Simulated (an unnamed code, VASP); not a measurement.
# TiO2: VASP beside the unnamed code, part 2 of 3

One calculation is typed for both programs; each brings its own data sets. How far apart do they land? The cell is taken from a series of runs on this material, whose earlier steps may have relaxed, scaled, displaced or heated it; both programs get it as it stands.

VASP 6.6.1 and the unnamed code.

So far: The starting structure; the unnamed code: zone-centre phonons, PBE, pair 1.

## Step 3: VASP: zone-centre phonons, PBE, pair 1

Level of this step: PBE, no spin polarisation; plane waves and PAW (Ti_sv, O) (VASP).

The same cell, functional and mesh now go to VASP, with its own data sets.

Lines of VASP's logs that name or quote its potential files are left out.

INCAR reads:

```
SYSTEM = TiO2
PREC = Accurate
ENCUT = 600
EDIFF = 1E-08
NELM = 120
ISMEAR = 0
SIGMA = 0.01
LREAL = .FALSE.
ALGO = Normal
GGA = PE
NBANDS = 18
LASPH = .TRUE.
LORBIT = 11
LWAVE = .FALSE.
LCHARG = .FALSE.
ISIF = 2
IBRION = 8
GGA_COMPAT = .FALSE.
EFERMI = MIDGAP
NELMDL = -8
KPAR = 2
```

POSCAR reads:

```
TiO2
1.0
    2.8816503617      0.0000000000      0.0000000000
   -1.4408251808      2.4955824180      0.0000000000
    0.0000000000      0.0000000000     28.7000000000
Ti O
1 2
Direct
    0.3333333333      0.6666666667      0.3484320557
    0.6666666666      0.3333333334      0.3876806237
    0.6666666666      0.3333333334      0.3091834878
```

KPOINTS reads:

```
Automatic mesh
0
Gamma
12 12 1
0 0 0
```

Potentials, in the order of the species: Ti_sv and O (PBE family, release 64).

Command:

```console
> mpirun -np 2 vasp_std
```

Numbers of over 12 decimals in the logs are rounded to 6 here.

The log of the run:

```text
[banner, memory and clock lines left out]
running    2 mpi-ranks, on    1 nodes
 distrk:  each k-point on    1 cores,    2 groups
 distr:  one band on    1 cores,    1 groups

 POSCAR found type information on POSCAR TiO
 POSCAR found :  2 types and       3 ions
 LDA part: xc-table for (Slater+PW92), standard interpolation
 POSCAR, INCAR and KPOINTS ok, starting setup
 FFT: planning ... GRIDC
 FFT: planning ... GRID_SOFT
 FFT: planning ... GRID
 WAVECAR not read
 entering main loop
       N       E                     dE             d eps       ncg     rms          rms(c)
DAV:   1     0.246156537334E+03    0.24616E+03   -0.12456E+04   828   0.119E+03
DAV:   2     0.594496128494E+01   -0.24021E+03   -0.23186E+03   938   0.308E+02
DAV:   3    -0.317746427380E+02   -0.37720E+02   -0.37570E+02  1020   0.126E+02
DAV:   4    -0.332647536099E+02   -0.14901E+01   -0.14875E+01   978   0.248E+01
DAV:   5    -0.333550950959E+02   -0.90341E-01   -0.90321E-01  1014   0.445E+00
DAV:   6    -0.333562498177E+02   -0.11547E-02   -0.11547E-02   940   0.611E-01
DAV:   7    -0.333562854637E+02   -0.35646E-04   -0.35646E-04  1032   0.867E-02
DAV:   8    -0.333562857025E+02   -0.23879E-06   -0.23876E-06   934   0.878E-03    0.211E+01
DAV:   9    -0.274693440383E+02    0.58869E+01   -0.64936E+01   856   0.801E+01    0.186E+01
DAV:  10    -0.264969550513E+02    0.97239E+00   -0.43310E+01   826   0.582E+01    0.983E+00
DAV:  11    -0.251573919196E+02    0.13396E+01   -0.36805E+00   800   0.225E+01    0.221E+00
DAV:  12    -0.251415543869E+02    0.15838E-01   -0.40152E-01   958   0.498E+00    0.133E+00
DAV:  13    -0.251516640292E+02   -0.10110E-01   -0.55660E-02   848   0.214E+00    0.768E-01
DAV:  14    -0.251427637899E+02    0.89002E-02   -0.27042E-02   724   0.170E+00    0.212E-01
[...]
DAV:  25    -0.251427718397E+02   -0.16278E-05   -0.60726E-08   896   0.210E-03    0.591E-04
DAV:  26    -0.251427737149E+02   -0.18751E-05   -0.73969E-08   772   0.194E-03    0.149E-04
DAV:  27    -0.251427744380E+02   -0.72318E-06   -0.30363E-08   702   0.132E-03    0.573E-04
DAV:  28    -0.251427745720E+02   -0.13402E-06   -0.16144E-08   560   0.129E-03    0.144E-04
DAV:  29    -0.251427746310E+02   -0.58986E-07   -0.45687E-09   420   0.546E-04    0.838E-05
DAV:  30    -0.251427746466E+02   -0.15549E-07   -0.74138E-10   438   0.313E-04    0.279E-05
DAV:  31    -0.251427746613E+02   -0.14691E-07   -0.11226E-10   434   0.188E-04    0.290E-05
DAV:  32    -0.251427746667E+02   -0.54056E-08    0.12515E-10   444   0.985E-05
   1 F= -.25142775E+02 E0= -.25142775E+02  d E =0.000000E+00
 Linear response reoptimize wavefunctions to high precision
DAV:   1    -0.251427746706E+02   -0.39572E-08    0.15937E-10   496   0.418E-05
DAV:   2    -0.251427746706E+02    0.00000E+00    0.19322E-10   436   0.126E-05
 Linear response DOF=           4
 Linear response progress:
  Degree of freedom:   1/  4
       N       E                     dE             d eps       ncg     rms          rms(c)
RMM:   1    -0.685447868637E+00   -0.68545E+00    0.89163E+00  2752   0.125E+02
RMM:   2    -0.659526508805E+00    0.25921E-01   -0.14684E-01  4382   0.352E+00    0.282E-01
RMM:   3    -0.656634340970E+00    0.28922E-02   -0.24002E-02  5067   0.932E-01    0.154E-01
RMM:   4    -0.655796873522E+00    0.83747E-03   -0.14170E-02  5397   0.479E-01    0.275E-02
RMM:   5    -0.656702439964E+00   -0.90557E-03   -0.25552E-03  5797   0.185E-01    0.241E-02
RMM:   6    -0.657574601638E+00   -0.87216E-03   -0.26476E-04  5421   0.709E-02    0.953E-03
RMM:   7    -0.657916106145E+00   -0.34150E-03   -0.83528E-05  5659   0.375E-02    0.234E-03
RMM:   8    -0.657856611231E+00    0.59495E-04   -0.37618E-05  6125   0.173E-02    0.107E-03
RMM:   9    -0.657817134535E+00    0.39477E-04   -0.97863E-06  5891   0.926E-03    0.207E-03
RMM:  10    -0.657870939991E+00   -0.53805E-04   -0.15690E-05  5534   0.562E-03    0.772E-04
RMM:  11    -0.657896642468E+00   -0.25702E-04   -0.13461E-05  5919   0.343E-03    0.111E-04
RMM:  12    -0.657907664347E+00   -0.11022E-04   -0.11758E-05  6093   0.211E-03    0.179E-04
RMM:  13    -0.657900484230E+00    0.71801E-05   -0.97669E-06  5729   0.144E-03    0.653E-05
RMM:  14    -0.657900835020E+00   -0.35079E-06   -0.80606E-06  6482   0.983E-04    0.730E-05
[...]
RMM:  25    -0.657902998055E+00   -0.40097E-06   -0.12893E-06  6234   0.151E-04    0.278E-05
RMM:  26    -0.657903208325E+00   -0.21027E-06   -0.11000E-06  5860   0.120E-04    0.195E-05
RMM:  27    -0.657903259373E+00   -0.51048E-07   -0.94662E-07  5752   0.103E-04    0.141E-05
RMM:  28    -0.657903414346E+00   -0.15497E-06   -0.81253E-07  5883   0.949E-05    0.436E-06
RMM:  29    -0.657903442555E+00   -0.28210E-07   -0.69549E-07  6145   0.775E-05    0.274E-06
RMM:  30    -0.657903450298E+00   -0.77429E-08   -0.60640E-07  5261   0.667E-05    0.269E-06
RMM:  31    -0.657903450380E+00   -0.82056E-10   -0.51644E-07  4028   0.583E-05    0.335E-06
RMM:  32    -0.657903445765E+00    0.46149E-08   -0.45073E-07  4835   0.519E-05    0.313E-06
 first order change of Fermi-energy  -0.85482E-04
 force on displaced ion       1 direction 1 : -11.901   0.014   0.000
 Linear response progress:
  Degree of freedom:   2/  4
       N       E                     dE             d eps       ncg     rms          rms(c)
RMM:   1    -0.102639282499E+01   -0.10264E+01    0.12459E+00   737   0.126E+02
RMM:   2    -0.993068002550E+00    0.33325E-01   -0.14974E-01  1075   0.330E+00    0.299E-01
RMM:   3    -0.988506406822E+00    0.45616E-02   -0.27909E-02  1175   0.911E-01    0.223E-01
RMM:   4    -0.988578036035E+00   -0.71629E-04   -0.21538E-02  1192   0.620E-01    0.120E-01
RMM:   5    -0.988095031863E+00    0.48300E-03   -0.39859E-03  1268   0.254E-01    0.390E-02
RMM:   6    -0.989228230304E+00   -0.11332E-02   -0.19970E-04  1297   0.958E-02    0.142E-02
RMM:   7    -0.989671048319E+00   -0.44282E-03   -0.16864E-04  1323   0.458E-02    0.456E-03
RMM:   8    -0.989611202842E+00    0.59845E-04   -0.80312E-05  1321   0.233E-02    0.239E-03
RMM:   9    -0.989624630460E+00   -0.13428E-04   -0.41435E-05  1352   0.134E-02    0.157E-03
RMM:  10    -0.989633140058E+00   -0.85096E-05   -0.64271E-06  1410   0.690E-03    0.936E-04
RMM:  11    -0.989648217714E+00   -0.15078E-04   -0.17316E-06  1330   0.501E-03    0.557E-04
RMM:  12    -0.989639459307E+00    0.87584E-05    0.36067E-06  1360   0.308E-03    0.358E-04
RMM:  13    -0.989641505704E+00   -0.20464E-05    0.42324E-06  1433   0.195E-03    0.180E-04
RMM:  14    -0.989646650553E+00   -0.51448E-05   -0.22556E-06  1382   0.127E-03    0.888E-05
RMM:  15    -0.989646775044E+00   -0.12449E-06    0.31078E-06  1439   0.658E-04    0.640E-05
RMM:  16    -0.989645733145E+00    0.10419E-05    0.13252E-06  1328   0.470E-04    0.279E-05
RMM:  17    -0.989645373307E+00    0.35984E-06   -0.22481E-06  1447   0.278E-04    0.193E-05
RMM:  18    -0.989645897906E+00   -0.52460E-06    0.10810E-06  1359   0.203E-04    0.551E-06
RMM:  19    -0.989646031131E+00   -0.13322E-06    0.96602E-07  1415   0.120E-04    0.404E-06
RMM:  20    -0.989646012163E+00    0.18968E-07    0.33584E-07  1438   0.749E-05    0.267E-06
RMM:  21    -0.989646020869E+00   -0.87057E-08    0.12971E-07  1464   0.468E-05    0.174E-06
RMM:  22    -0.989645961483E+00    0.59386E-07    0.24193E-08  1407   0.309E-05    0.539E-07
RMM:  23    -0.989645954315E+00    0.71681E-08    0.35856E-08  1391   0.171E-05    0.772E-07
 first order change of Fermi-energy  -0.23715E-03
 force on displaced ion       1 direction 3 :   0.000  -0.000 -25.547
 Linear response progress:
  Degree of freedom:   3/  4
       N       E                     dE             d eps       ncg     rms          rms(c)
RMM:   1    -0.366513339749E+00   -0.36651E+00    0.15765E-01  6010   0.383E+00
RMM:   2    -0.353470958409E+00    0.13042E-01   -0.14202E-02  4965   0.960E-01    0.194E-01
RMM:   3    -0.355429142858E+00   -0.19582E-02   -0.34197E-03  5948   0.320E-01    0.104E-01
RMM:   4    -0.357417848136E+00   -0.19887E-02   -0.88963E-04  5794   0.193E-01    0.251E-02
RMM:   5    -0.357693540643E+00   -0.27569E-03   -0.38471E-04  6592   0.862E-02    0.627E-03
RMM:   6    -0.357691035282E+00    0.25054E-05   -0.70678E-05  6618   0.385E-02    0.437E-03
RMM:   7    -0.357680603688E+00    0.10432E-04   -0.15292E-05  6674   0.195E-02    0.326E-03
RMM:   8    -0.357672044854E+00    0.85588E-05   -0.81010E-06  6516   0.113E-02    0.938E-04
RMM:   9    -0.357679212541E+00   -0.71677E-05   -0.35243E-06  6710   0.618E-03    0.306E-04
RMM:  10    -0.357682130358E+00   -0.29178E-05   -0.41932E-07  6804   0.340E-03    0.967E-05
RMM:  11    -0.357682380561E+00   -0.25020E-06   -0.19854E-06  6752   0.192E-03    0.573E-05
RMM:  12    -0.357682140652E+00    0.23991E-06   -0.80307E-07  6743   0.112E-03    0.390E-05
RMM:  13    -0.357681820835E+00    0.31982E-06   -0.50091E-07  6842   0.650E-04    0.186E-05
RMM:  14    -0.357681823692E+00   -0.28574E-08   -0.18045E-07  6934   0.379E-04    0.166E-05
RMM:  15    -0.357681790240E+00    0.33452E-07   -0.19941E-07  6780   0.219E-04    0.970E-06
RMM:  16    -0.357681729210E+00    0.61030E-07   -0.53704E-08  6715   0.135E-04    0.528E-06
RMM:  17    -0.357681712288E+00    0.16921E-07   -0.48926E-08  6654   0.797E-05    0.489E-06
RMM:  18    -0.357681711745E+00    0.54298E-09   -0.17462E-08  6776   0.472E-05    0.497E-06
 first order change of Fermi-energy  -0.97598E-04
 force on displaced ion       2 direction 1 :  -0.330   0.009   0.003
 Linear response progress:
  Degree of freedom:   4/  4
       N       E                     dE             d eps       ncg     rms          rms(c)
RMM:   1    -0.425157253727E+00   -0.42516E+00    0.12094E-01  1473   0.385E+00
RMM:   2    -0.407556714693E+00    0.17601E-01   -0.15661E-02  1313   0.923E-01    0.283E-01
RMM:   3    -0.408520274945E+00   -0.96356E-03   -0.22565E-03  1339   0.300E-01    0.164E-01
RMM:   4    -0.409312419066E+00   -0.79214E-03   -0.15468E-03  1283   0.275E-01    0.145E-01
RMM:   5    -0.409736820303E+00   -0.42440E-03   -0.55321E-04  1325   0.165E-01    0.222E-02
RMM:   6    -0.409571197462E+00    0.16562E-03   -0.19926E-04  1501   0.761E-02    0.118E-02
RMM:   7    -0.409563852494E+00    0.73450E-05   -0.39656E-05  1636   0.327E-02    0.124E-02
RMM:   8    -0.409569414435E+00   -0.55619E-05   -0.75057E-06  1622   0.145E-02    0.143E-02
RMM:   9    -0.409506572481E+00    0.62842E-04   -0.56964E-06  1439   0.168E-02    0.555E-03
RMM:  10    -0.409487312394E+00    0.19260E-04   -0.68724E-06  1409   0.101E-02    0.295E-03
RMM:  11    -0.409470493887E+00    0.16819E-04   -0.64324E-06  1474   0.652E-03    0.367E-03
RMM:  12    -0.409466980328E+00    0.35136E-05   -0.58608E-06  1448   0.628E-03    0.248E-03
RMM:  13    -0.409459624735E+00    0.73556E-05   -0.23992E-06  1514   0.297E-03    0.168E-03
RMM:  14    -0.409453831806E+00    0.57929E-05    0.50589E-06  1447   0.250E-03    0.749E-04
[...]
RMM:  19    -0.409447001431E+00    0.12820E-06    0.97458E-07  1589   0.187E-04    0.335E-05
RMM:  20    -0.409446854713E+00    0.14672E-06   -0.60267E-07  1513   0.132E-04    0.191E-05
RMM:  21    -0.409446789621E+00    0.65092E-07    0.11051E-06  1544   0.802E-05    0.660E-06
RMM:  22    -0.409446750531E+00    0.39090E-07    0.12965E-07  1498   0.571E-05    0.437E-06
RMM:  23    -0.409446749624E+00    0.90761E-09    0.20387E-07  1594   0.346E-05    0.412E-06
RMM:  24    -0.409446737814E+00    0.11810E-07    0.14351E-07  1494   0.242E-05    0.120E-06
RMM:  25    -0.409446727277E+00    0.10537E-07   -0.86562E-08  1584   0.127E-05    0.815E-07
RMM:  26    -0.409446725137E+00    0.21400E-08    0.48193E-08  1420   0.890E-06    0.497E-07
 first order change of Fermi-energy  -0.20716E+01
 force on displaced ion       2 direction 3 :  -0.000   0.000 -21.560
 Linear response finished
```

Parts of OUTCAR (step 3):

```text
ion  position               nearest neighbor table
   1  0.333  0.667  0.348-   3 2.01   3 2.01   3 2.01   2 2.01   2 2.01   2 2.01
   2  0.667  0.333  0.388-   1 2.01   1 2.01   1 2.01
   3  0.667  0.333  0.309-   1 2.01   1 2.01   1 2.01

  LATTYP: Found a hexagonal cell.
 ALAT       =     2.8816503617
 C/A-ratio  =     9.9595705230

 Subroutine GETGRP returns: Found 12 space group operations
 (whereof  6 operations were pure point group operations)

The static configuration has the point symmetry C_3v.
 The point group associated with its full space group is D_3h.

 Found     19 irreducible k-points:

   k-points           NKPTS =     19   k-points in BZ     NKDIM =     19   number of bands    NBANDS=     18

   dimension x,y,z NGX =    24 NGY =   24 NGZ =  240
   dimension x,y,z NGXF=    48 NGYF=   48 NGZF=  480

   ENCUT  =  600.0 eV  44.10 Ry    6.64 a.u.   5.76  5.76 57.32*2*pi/ulx,y,z

   NELECT =      24.0000    total number of electrons

 k-points in reciprocal lattice and weights: Automatic mesh
   0.00000000  0.00000000  0.00000000       0.007
   0.08333333 -0.00000000  0.00000000       0.042
   0.16666667 -0.00000000  0.00000000       0.042
   0.25000000 -0.00000000  0.00000000       0.042
   0.33333333  0.00000000  0.00000000       0.042
   0.41666667 -0.00000000  0.00000000       0.042
   0.50000000 -0.00000000  0.00000000       0.021
   0.08333333  0.08333333  0.00000000       0.042
   0.16666667  0.08333333  0.00000000       0.083
[...]
0.33333333  0.25000000  0.00000000       0.083
   0.33333333  0.33333333  0.00000000       0.014

 average (electrostatic) potential at core
       1 -87.3751       2 -80.6190       3 -80.6190

  Total        0.1383316      0.1383316      0.0747689      0.0000000      0.0000000     -0.0000000
  in kB        1.0738330      1.0738330      0.5804123      0.0000000      0.0000000     -0.0000000
  external PRESSURE =       0.9093594 kB  Pullay stress =       0.0000000 kB

  energy-cutoff  :      600.00
  volume of cell :      206.39
      direct lattice vectors                 reciprocal lattice vectors
     2.881650362  0.000000000  0.000000000     0.347023363  0.200354032  0.000000000
    -1.440825181  2.495582418  0.000000000     0.000000000  0.400708064  0.000000000
     0.000000000  0.000000000 28.700000000     0.000000000  0.000000000  0.034843206

 POSITION                                       TOTAL-FORCE (eV/Angst)
 -----------------------------------------------------------------------------------
     -0.00000      1.66372     10.00000         0.000000     -0.000000     -0.000000
      1.44083      0.83186     11.12643        -0.000000      0.000000      0.069341
      1.44083      0.83186      8.87357        -0.000000      0.000000     -0.069341
 -----------------------------------------------------------------------------------
    total drift:                                0.000001     -0.000001      0.000030

 Eigenvectors and eigenvalues of the dynamical matrix
 ----------------------------------------------------

   1 f  =   21.527589 THz   135.261832 2PiTHz  718.083083 cm-1    89.030915 meV
             X         Y         Z           dx          dy          dz
     -0.000000  1.663722 10.000000     0.000000    0.000000   -0.000000
      1.440825  0.831861 11.126434    -0.000000   -0.000000   -0.707107
      1.440825  0.831861  8.873566    -0.000000   -0.000000    0.707107

   2 f  =   18.045463 THz   113.382990 2PiTHz  601.931863 cm-1    74.630006 meV
             X         Y         Z           dx          dy          dz
     -0.000000  1.663722 10.000000     0.000000    0.000000    0.632814
      1.440825  0.831861 11.126434    -0.000000   -0.000000   -0.547516
      1.440825  0.831861  8.873566    -0.000000   -0.000000   -0.547516

   3 f  =   12.302537 THz    77.299117 2PiTHz  410.368450 cm-1    50.879180 meV
             X         Y         Z           dx          dy          dz
     -0.000000  1.663722 10.000000     0.592743    0.223673   -0.000000
      1.440825  0.831861 11.126434    -0.511865   -0.193153    0.000000
      1.440825  0.831861  8.873566    -0.511865   -0.193153    0.000000

   4 f  =   12.302537 THz    77.299117 2PiTHz  410.368450 cm-1    50.879180 meV
             X         Y         Z           dx          dy          dz
     -0.000000  1.663722 10.000000     0.223673   -0.592743    0.000000
      1.440825  0.831861 11.126434    -0.193153    0.511865   -0.000000
      1.440825  0.831861  8.873566    -0.193153    0.511865   -0.000000

   5 f/i=    0.002715 THz     0.017057 2PiTHz    0.090551 cm-1     0.011227 meV
             X         Y         Z           dx          dy          dz
     -0.000000  1.663722 10.000000    -0.000000   -0.000000    0.774304
      1.440825  0.831861 11.126434    -0.000000   -0.000000    0.447467
      1.440825  0.831861  8.873566    -0.000000   -0.000000    0.447467

   6 f/i=    0.009693 THz     0.060901 2PiTHz    0.323312 cm-1     0.040086 meV
             X         Y         Z           dx          dy          dz
     -0.000000  1.663722 10.000000    -0.725578    0.268633    0.000000
      1.440825  0.831861 11.126434    -0.420112    0.155539    0.000000
      1.440825  0.831861  8.873566    -0.420112    0.155539    0.000000

   7 f/i=    0.009693 THz     0.060901 2PiTHz    0.323312 cm-1     0.040086 meV
             X         Y         Z           dx          dy          dz
     -0.000000  1.663722 10.000000    -0.268633   -0.725578   -0.000000
      1.440825  0.831861 11.126434    -0.155539   -0.420112   -0.000000
      1.440825  0.831861  8.873566    -0.155539   -0.420112   -0.000000

   8 f/i=    8.973922 THz    56.384814 2PiTHz  299.337814 cm-1    37.113142 meV
             X         Y         Z           dx          dy          dz
     -0.000000  1.663722 10.000000    -0.000000    0.000000   -0.000000
      1.440825  0.831861 11.126434    -0.249650    0.661570    0.000000
      1.440825  0.831861  8.873566     0.249650   -0.661570   -0.000000

   9 f/i=    8.973922 THz    56.384814 2PiTHz  299.337814 cm-1    37.113142 meV
             X         Y         Z           dx          dy          dz
     -0.000000  1.663722 10.000000    -0.000000    0.000000    0.000000
      1.440825  0.831861 11.126434    -0.661570   -0.249650    0.000000
      1.440825  0.831861  8.873566     0.661570    0.249650    0.000000

 ELASTIC MODULI CONTR FROM IONIC RELAXATION (kBar)
 Direction    XX          YY          ZZ          XY          YZ          ZX
 --------------------------------------------------------------------------------
 XX         -17.9045    -17.6451   -102.7285     -0.0000     -0.0000     -0.0000
 YY         -17.6451    -17.9045   -102.7285     -0.0000      0.0000      0.0000
 ZZ        -102.7285   -102.7285   -593.7133     -0.0000     -0.0000      0.0000
 XY          -0.0000     -0.0000     -0.0000     -0.1297     -0.0000     -0.0000
 YZ          -0.0000      0.0000     -0.0000      0.0000      0.0000     -0.0000
 ZX          -0.0000      0.0000      0.0000     -0.0000      0.0000      0.0000
 --------------------------------------------------------------------------------
```

This run has no spin polarisation, so a moment on Ti, if there is one, isn't seen. Energies printed during the response cycles are not total energies of the cell.

## Step 4: Differences

Known differences besides the potentials themselves: fixed occupations in the unnamed code, narrow Gaussian smearing in VASP; the unnamed code cuts the interaction across the vacuum, VASP repeats the sheet without a dipole correction; the cutoff is 420 eV in the unnamed code and 600 eV in VASP. Total energies have different zeros and are not compared.

Both answers:

| quantity | unnamed code | VASP | difference |
| --- | --- | --- | --- |
| optical mode 1 to 2 (imaginary, printed as negative) (cm⁻¹) | -300.6 | -299.3 | -1.3 |
| optical mode 3 to 4 (cm⁻¹) | 405.1 | 410.4 | -1.28 % |
| optical mode 5 (cm⁻¹) | 603.3 | 601.9 | +0.23 % |
| optical mode 6 (cm⁻¹) | 717.8 | 718.1 | -0.03 % |

Modes are paired by rising frequency, not by their patterns, so a pair may set unlike modes beside each other; they are those without the splitting of longitudinal modes. Where the cell holds vacuum, a pressure given here is an average over it and none of the material.

(Part 2 of 3 ends here.)

[Lines on the potential files, build, host, timing and source positions are cut from VASP's logs without a mark.]

[Logs are printed without paths, hosts, clocks, repeated set-up lines and the standing remarks that a program may print on its own settings, such as how far it seeks lower states.]

[Hosts, paths, dates, database ids (printed as entryN), source tags and the programs' standing remarks are cut or masked in the printed files.]

[VASP runs that did not converge can be left out without a line of their own.]
